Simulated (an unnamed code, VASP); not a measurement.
## NiO in two plane-wave programs

Wanted: the spread between two codes on one cell, functional and k mesh.

Method: plane waves, with VASP 6.6.1 beside it; band structure at HSE06, in the unnamed code.

## Step 1: Starting point

It takes space group Fm-3m (No. 225, cubic). Conventional cell: a = 4.172 Å, b = 4.172 Å, c = 4.172 Å, α = 90.00°, β = 90.00°, γ = 90.00°. Nearest to Ni lie 6 O at 2.09 Å. Nearest to O lie 6 Ni at 2.09 Å. Farther neighbours and most contacts between anions are not listed.

## Step 2: unnamed code: band structure, HSE06

The unnamed code runs on its default PAW (the set named soft_2) files.

A single point gives forces, pressure and levels at one fixed geometry, so differences don't come from the geometry; what else differs is listed under the comparison.

The input, input.yaml:

```yaml
crystal:
  lattice:
    - [0.0, 2.0859016414, 2.0859016414]
    - [2.0859016414, 0.0, 2.0859016414]
    - [2.0859016414, 2.0859016414, 0.0]
  atoms:
    - { symbol: Ni, position: [0.0, 0.0, 0.0], spin: 1.0 }
    - { symbol: O, position: [0.5, 0.5, 0.5] }
hamiltonian:
  xc: { exchange: pbe, correlation: pbe, exx: { coeff: 0.25, omega: 0.2 } }
  pseudopotentials: { kind: paw }
magnetization:
  spin_polarized: true
kpoints:
  mp_grid: { grid: [6, 6, 6] }
  band_path:
    path:
      - [0.0, 0.0, 0.0]
      - [0.5, 0.0, 0.5]
      - [0.5, 0.2, 0.7]
      - [0.4, 0.35, 0.75]
      - [0.15, 0.15, 0.3]
      - [0.2, 0.2, 0.2]
      - [0.55, 0.4, 0.55]
      - [0.6, 0.25, 0.65]
      - [0.5, 0.25, 0.75]
      - [0.5, 0.5, 0.5]
      - [0.375, 0.375, 0.75]
      - [0.5, 0.0, 0.5]
    npoints: 1
scf:
  occupations: { method: gaussian, width: 0.02 }
  n_extra_bands: 9
output:
  forces: true
  stress: true
  eigenvalues: true
```

Run with:

```bash
> dft run input.yaml --threads 4 --pin off --max-ram 9216MiB --backend cpu --events-out ev --progress --plain --runs-dir out
```

Numbers of over 12 decimals in the logs are rounded to 6 here.

What it wrote:

```text
Warning: output.stress: scf.convergence.dr2_threshold = 1e-7 eV (the SCF's general default) is looser than the 2e-10 eV advised for a printed stress (1e-10 eV for each atom of the cell: 2). What an SCF threshold leaves in a stress goes as its square root, and in the free energy as the threshold itself, and one threshold admits the most on a small cell: [figures from the program's tests cut] Set scf.convergence.dr2_threshold to 2e-10 eV or tighter. The threshold is an SCF's pass mark: one that does not reach it within its budget of iterations ends unconverged, or closes short of it on a stop that the run arms, and scf.convergence.dr2_threshold's page says what that costs each kind of run
Warning: output.stress: scf.exx.energy_threshold = 1e-6 eV is looser than the 2e-8 eV advised for a stress under a hybrid functional (1e-8 eV for each atom of the cell: 2). Every SCF of the exchange loop can meet its threshold on dr2 while the loop round them stops early: no threshold on dr2 bounds what that leaves in the stress. Set scf.exx.energy_threshold to 2e-8 eV or tighter. The threshold is the loop's pass mark: a loop that does not reach it within its budget of cycles ends unconverged, and scf.exx.energy_threshold's page has the law
scf.n_extra_bands = 9 over 12 filled bands (N_el = 24.0): the run solves 21 bands
Engine: dft, aarch64-unknown-linux-gnu
Pseudopotentials: kind: paw
Pseudopotential: Ni, paw, valence charge 18, recommended cutoff 420 eV (normal), Ni.paw
Pseudopotential: O, paw, valence charge 6, recommended cutoff 420 eV (normal), O.paw
Functional definition: unnamed
  parameter a_1 = 0.25
  parameter omega_1 = 0.2/angstrom
  exchange = pbe_x + (-a_1)*pbe_x_sr(omega_1) + a_1*exact_x_sr(omega_1)
  correlation = pbe_c
Crystal: 2 atoms, lattice volume = 18.151 Å³
Basis set: ecut = 420 eV, 339 PW (Γ), exchange–correlation on 40×40×40 points (8 copies of the dense FFT grid, shifted against one another)
Bands: 21, of which v1, the nominal top of the filled ones, is band 12 counted from 1 (11 counted from 0)
Symmetry: 48 space group operations
Space group: Fm-3m (ITA 225), of the structure as read, at distance tolerance 2.6e-5 Å
Magnetic group: BNS 225.116 (UNI 1618), of the structure as read, at distance tolerance 2.6e-5 Å
k-points: 16 of 216
Non-local potential: Ni, projectors of the file, l = 0: 3, l = 1: 2, l = 2: 3, l = 3: 1
Non-local potential: O, projectors of the file, l = 0: 2, l = 1: 2, l = 2: 1
PAW form: soft (Blöchl's): semilocal exchange-correlation on the pseudo side does not see the compensation charge
PAW frozen core: Ni, regenerated for the run's functional, and the local potential with it (the file was generated under x = pbe(κ = 0.804, μ = 0.219515), c = pbe(β = 0.066725))
PAW frozen core: O, regenerated for the run's functional, and the local potential with it (the file was generated under x = pbe(κ = 0.804, μ = 0.219515), c = pbe(β = 0.066725))
PAW one-centre angular grid: Ni, 590 points (default); XC on 96 Gauss nodes
PAW one-centre angular grid: O, 110 points (default); XC on 96 Gauss nodes
Initial density: superposition of atomic densities (chi_scale 0.1, normalization cell, long waves kept (reshape's long-wave potential 0.00 eV rms))
Starting moments: Σ|m| = 1 μB on 1 of 2 sites
Initial wavefunctions: pseudopotential atomic-orbital guess
Functional: x = pbe(κ = 0.804, μ = 0.219515), c = pbe(β = 0.066725), warm-up for x = pbe(κ = 0.804, μ = 0.219515) + 0.25 (exact − pbe) at short range (hse, ω = 0.2 Å⁻¹), c = pbe(β = 0.066725)
SCF iter   1: F=—  HF=-6409.270411 eV  |F-HF|=—  |Δ(HF+E_count)|=         —  Δρ=3.08e-1 (↑1.49e-1 ↓3.08e-1)  dr2=2.83e1  dr2_m=1.35e0  M=0.185 μB ∫|m|=0.191 μB  β_m=0.30  ethr=1.00e-1  ⟨swp⟩=6.2  Hψ=2203  notcnv=0
preconditioner: auto → none  [metal: Δε(μ)=0.014 eV  Ē_g=22.708 eV  σ=0.020 eV  W_gap=0.34  n_scr=8 (ndim 8)  ℏωp=34.9 eV  f_vac=0.000  D(μ)=5.09/eV (n_scr^D=112)  sad-step TF]
iter 2 solved again at ethr=1.76e-3 eV; its pass at ethr=1.00e-1 eV (dr2=4.23e-1 eV) is discarded
SCF iter   2: F=—  HF=-6405.829611 eV  |F-HF|=—  |Δ(HF+E_count)|=    3.44e0  Δρ=6.69e-2 (↑6.69e-2 ↓5.43e-2)  dr2=4.43e-1  dr2_m=1.86e-1  M=0.432 μB ∫|m|=0.433 μB  β_m=0.30  ethr=1.76e-3  ⟨swp⟩=3.6  Hψ=2858  notcnv=0  defer=12
SCF iter   3: F=—  HF=-6405.610788 eV  |F-HF|=—  |Δ(HF+E_count)|=   2.19e-1  Δρ=5.70e-2 (↑4.51e-2 ↓5.70e-2)  dr2=2.15e-1  dr2_m=3.09e-1  M=0.222 μB ∫|m|=0.245 μB  β_m=0.30  ethr=1.76e-3  ⟨swp⟩=3.4  Hψ=1534  notcnv=0  defer=1
SCF iter   4: F=—  HF=-6405.554144 eV  |F-HF|=—  |Δ(HF+E_count)|=   5.66e-2  Δρ=3.15e-2 (↑3.15e-2 ↓3.06e-2)  dr2=1.23e-3  dr2_m=1.59e-1  M=0.222 μB ∫|m|=0.236 μB  β_m=0.30  ethr=8.96e-4  ⟨swp⟩=3.1  Hψ=1554  notcnv=0  defer=1
SCF iter   5: F=—  HF=-6405.572017 eV  |F-HF|=—  |Δ(HF+E_count)|=   1.79e-2  Δρ=2.81e-2 (↑2.81e-2 ↓1.76e-2)  dr2=1.55e-2  dr2_m=8.52e-2  M=0.222 μB ∫|m|=0.230 μB  β_m=0.30  ethr=5.14e-6  ⟨swp⟩=4.1  Hψ=1970  notcnv=0  defer=1
SCF iter   6: F=—  HF=-6405.573861 eV  |F-HF|=—  |Δ(HF+E_count)|=   1.84e-3  Δρ=1.72e-2 (↑1.58e-2 ↓1.72e-2)  dr2=7.94e-4  dr2_m=4.52e-2  M=0.222 μB ∫|m|=0.227 μB  β_m=0.30  ethr=5.14e-6  ⟨swp⟩=3.6  Hψ=1918  notcnv=0
[...]
SCF iter   5: F=—  HF=-6405.201438 eV  |F-HF|=—  |Δ(HF+E_count)|=   1.60e-6  Δρ=4.60e-5 (↑2.17e-5 ↓4.60e-5)  dr2=1.56e-7  dr2_m=1.86e-7  M=2.000 μB ∫|m|=2.031 μB  β_m=0.71  ethr=9.68e-12  ⟨swp⟩=4.3  Hψ=2008  notcnv=0
SCF iter   6: F=—  HF=-6405.201438 eV  |F-HF|=—  |Δ(HF+E_count)|=   9.77e-9  Δρ=1.31e-6 (↑8.91e-7 ↓1.31e-6)  dr2=3.20e-8  dr2_m=1.15e-10  M=2.000 μB ∫|m|=2.031 μB  β_m=0.85  ethr=9.68e-12  ⟨swp⟩=3.9  Hψ=1558  notcnv=0
Mixer restart at iter 6: flushing history
SCF iter   7: F=—  HF=-6405.201438 eV  |F-HF|=—  |Δ(HF+E_count)|=   1.38e-7  Δρ=1.42e-5 (↑7.05e-6 ↓1.42e-5)  dr2=1.43e-8  dr2_m=1.80e-8  M=2.000 μB ∫|m|=2.031 μB  β_m=0.85  ethr=1.20e-12 (applied; sched 1.00e-12)  ⟨swp⟩=4.8  Hψ=1712  notcnv=0
SCF iter   8: F=—  HF=-6405.201438 eV  |F-HF|=—  |Δ(HF+E_count)|=   1.97e-8  Δρ=1.07e-5 (↑1.07e-5 ↓4.60e-6)  dr2=2.45e-8  dr2_m=2.95e-9  M=2.000 μB ∫|m|=2.031 μB  β_m=0.77  ethr=1.32e-12 (applied; sched 1.00e-12)  ⟨swp⟩=4.5  Hψ=1808  notcnv=0
SCF iter   9: F=—  HF=-6405.201438 eV  |F-HF|=—  |Δ(HF+E_count)|=   1.17e-9  Δρ=9.99e-6 (↑2.93e-6 ↓9.99e-6)  dr2=1.81e-8  dr2_m=3.55e-9  M=2.000 μB ∫|m|=2.031 μB  β_m=0.68  ethr=1.28e-12 (applied; sched 1.00e-12)  ⟨swp⟩=4.3  Hψ=1793  notcnv=0
SCF iter  10: F=-6405.201438 eV  HF=-6405.201438 eV  |F-HF|=4.97e-10  |Δ(HF+E_count)|=   4.62e-9  Δρ=1.54e-6 (↑5.71e-7 ↓1.54e-6)  dr2=5.44e-10  dr2_m=6.25e-11  M=2.000 μB ∫|m|=2.031 μB  ethr=1.19e-12 (applied; sched 1.00e-12)  ⟨swp⟩=4.0  Hψ=1644  notcnv=0
SCF 7 converged in 10 iterations: F = -6405.201438 eV  dr2 = 5.44e-10
  Residual-converged pass: ⟨swp⟩=1.6  Hψ=730  notcnv=0  max |occ|·‖R‖ = 1.1e-6 eV (tolerance 1.2e-6 eV)  dr2=5.45e-10  dr2_m=6.26e-11  dr2_onsite=7.49e-11  max |Δocc| = 0.0e0
hybrid outer 6: dexx = +1.006e-5 eV, tail = 1.11e-7 eV, magnetization grown 1.0195 times (not accepted), Δε = 1.02e-2 eV (about 1.49e-3 eV left of the loop's levels)
Exchange kernel: α = 0.2500, screened, ω = 0.2000 Å⁻¹, Wigner–Seitz truncation, v(0) = 1117.3521 eV·Å³, q-mesh 6×6×6, nearest image of the exchange supercell L = 17.70 Å, pair-density grid 12×12×12, without the augmentation charges, whose exchange is taken in its separable form by FFT convolution over the k-point mesh (sized by the pseudopotential files, 18×18×18 at the most), smooth part of the exact exchange by density-matrix convolution
Frozen-core exchange: fock
SCF iter   1: F=—  HF=-6405.201438 eV  |F-HF|=—  |Δ(HF+E_count)|=         —  Δρ=2.54e-6 (↑9.55e-7 ↓2.54e-6)  dr2=5.79e-10  dr2_m=3.80e-10  M=2.000 μB ∫|m|=2.031 μB  β_m=0.30  ethr=6.60e-10  ⟨swp⟩=4.0  Hψ=1618  notcnv=0
preconditioner: auto → none  [insulator: Δε(μ)=3.054 eV  Ē_g=25.012 eV  σ=0.020 eV  W_gap=1.00  n_scr=8 (ndim 8)  ℏωp=34.9 eV  f_vac=0.000  D(μ)=0.00/eV (n_scr^D=0)]
SCF iter   2: F=-6405.201438 eV  HF=-6405.201438 eV  |F-HF|=1.83e-10  |Δ(HF+E_count)|=  5.69e-10  Δρ=1.15e-6 (↑9.52e-7 ↓1.15e-6)  dr2=4.83e-11  dr2_m=1.64e-10  M=2.000 μB ∫|m|=2.031 μB  ethr=2.35e-12  ⟨swp⟩=3.7  Hψ=1437  notcnv=0
SCF 8 converged in 2 iterations: F = -6405.201438 eV  dr2 = 4.83e-11
  Residual-converged pass: ⟨swp⟩=2.1  Hψ=985  notcnv=0  max |occ|·‖R‖ = 1.1e-6 eV (tolerance 1.2e-6 eV)  dr2=4.83e-11  dr2_m=1.64e-10  dr2_onsite=3.31e-11  max |Δocc| = 0.0e0
hybrid outer 7: dexx = +4.035e-10 eV, tail = 1.82e-9 eV, Δε = 1.13e-4 eV (about 1.05e-4 eV left of the loop's levels), ΔF = 8.41e-30 eV/Å (tail 5.61e-30)
at 4 of the mixer's solves, all of them in the SCFs whose states led to this one, it left a direction of its history that read negative out of its fit and stepped the other way along it
NSCF: frozen V_eff on 12 k-points
this state was not tested for a lower state beside it, because the functional holds exact exchange (a hybrid, or Hartree-Fock), whose exchange loop this test does not read (fock_operator); the stability check (scf.self_checks: high) cannot read this state: a pseudopotential is PAW: the check reads norm-conserving sets alone
hybrid SCF converged: 7 outer / 58 inner (+100 warm-up), last move |dexx| = 4.03e-10 eV, tail = 1.82e-9 eV
Magnetization: 2.0000 μB (13.0000 up, 11.0000 down)
Absolute magnetization: 2.0289 μB (∫|ρ↑−ρ↓|, with the PAW one-centre terms)
Spin contamination: 0.0030 ħ² per cell (⟨S²⟩ above its minimum at these occupations)
Per-site moments (μB) at R_I (Å): [(1.725434, 0.860434), (0.239469, 0.860434)]
Free energy (F): -6405.201438 eV
Frozen-core exchange: fock
Harris-Foulkes:  -6405.201438 eV  (|F-HF|=1.83e-10)
Internal energy: -6405.201438 eV  (E = F + TS)
E sigma→0 (E₀):  -6405.201438 eV
Fermi energy:    14.507288 eV
--- Per-component energies (eV) ---
  E_band       = -405.397777
  E_kinetic    = 451.347475
  E_local      = -3989.948064  (includes V_loc(G=0)·N_el)
  E_nonlocal   = 693.996934
  E_hartree    = 1643.285596
  E_xc         = -125.175511
  E_vxc        = -159.161620  (∫ρ·V_xc dr)
  E_exx        = -117.580692  (= α·E_x^exact, valence–valence)
  E_paw        = -1706.088476  (= ΣΔE_a)
  E_vpaw       = -453.045618  (= ΣTr[D̂ρ^β])
  E_aug_tail   = 0.003184  (compensation charges beyond the density's cutoff)
  E_ewald      = -3254.798910
  E_core_change = -0.242975  (= ΣΔE_core)
  E_smearing   = -0.000000  (= −TS)
  E_closure    = -0.000000  (closes the sum)
  Σ components = -6405.201438   (vs F -6405.201438, Δ=9.09e-13)
--- Forces (eV/Å), atoms counted from 1 ---
  atom   1  Ni    -0.00000000     0.00000000    -0.00000000
  atom   2  O      0.00000000    -0.00000000    -0.00000000
  max |Σ_I F_I| component: 1.93e-29 eV/Å
--- Stress (GPa, compression-positive) ---
        3.337240      -0.000000      -0.000000
       -0.000000       3.337240      -0.000000
        0.000000      -0.000000       3.337240
  P = ⅓ Tr σ = 3.3372 GPa (33.372 kbar)
--- Band table (eV; the first three rows and the last of 32) ---
  k-point 0 ↑: bands = [... 8 lower, 8.8950, 8.8950, 10.5694, 10.5694, 10.5694, 16.6110, 32.9404, 34.0736, ... 5 higher]
  k-point 1 ↑: bands = [... 8 lower, 8.9877, 8.9877, 10.0413, 11.3953, 11.3953, 18.2784, 29.1974, 33.0100, ... 5 higher]
  k-point 2 ↑: bands = [... 8 lower, 9.3167, 9.3167, 10.2094, 12.5143, 12.5143, 20.3076, 26.2924, 30.4411, ... 5 higher]
  k-point 15 ↓: bands = [... 8 lower, 10.8304, 11.1357, 11.2138, 17.0745, 17.6136, 23.7148, 26.5375, 26.6462, ... 5 higher]
```

Run time: 31 s. Hardware: 4 threads of Arm Neoverse V2, shared host; peak memory 0.7 GiB.

(Continued in part 2 of 2.)

[Lines on the potential files, build, host, timing and source positions are cut from VASP's logs without a mark.]

[Logs are printed without paths, hosts, clocks, repeated set-up lines and the standing remarks that a program may print on its own settings, such as how far it seeks lower states.]

[Hosts, paths, dates, database ids (printed as entryN), source tags and the programs' standing remarks are cut or masked in the printed files.]
